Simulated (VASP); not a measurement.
CaTiO3 (strained cubic perovskite): one PBE single-point calculation in two programs

```xyz
5
Lattice="3.8520 0.0000 0.0000 0.0000 3.8520 0.0000 0.0000 0.0000 3.8905" Properties=species:S:1:pos:R:3 pbc="T T T"
Ca    0.0000    0.0000    0.0000
Ti    1.9260    1.9260    1.9453
O     1.9260    1.9260    0.0000
O     1.9260    0.0000    1.9453
O     0.0000    1.9260    1.9453
```

The two codes use different PAW datasets and cutoffs. VASP's cell holds 40 valence electrons and the unnamed code's 40. The unnamed code's stress includes a Pulay correction; VASP's doesn't.

Cutoffs: 520 eV in VASP, 420 eV in the unnamed code. k meshes: 6×6×6 and 6×6×6.

```
                              VASP  unnamed
gap between bands v and c  1.87 eV  1.89 eV
         least direct gap  2.33 eV  2.35 eV
                 pressure  3.0 GPa  2.5 GPa
```

Band v is the last that the valence electrons fill when counted band by band, and c is the next. Levels in eV from the top of v, the unnamed code:

| point | v−1 | v | c | c+1 |
| --- | --- | --- | --- | --- |
| Γ | -0.46 | -0.46 | 1.89 | 1.89 |
| X | -0.76 | -0.76 | 2.09 | 3.94 |
| M | -1.75 | -0.09 | 3.94 | 3.94 |
| R | -0.03 | 0.00 | 4.55 | 4.55 |

VASP:

```tsv
point	v−1	v	c	c+1
Γ	-0.47	-0.47	1.87	1.87
X	-0.77	-0.77	2.06	3.91
M	-1.76	-0.09	3.92	3.92
R	-0.03	0.00	4.53	4.53
```

Timing: the PBE single point behind this (5 atoms in its input) took 56 s (wall time) on one MPI rank of Intel Xeon Platinum 8488C. Launch command: `mpirun -np 1 vasp_std`. The host was shared, so the time is rough.
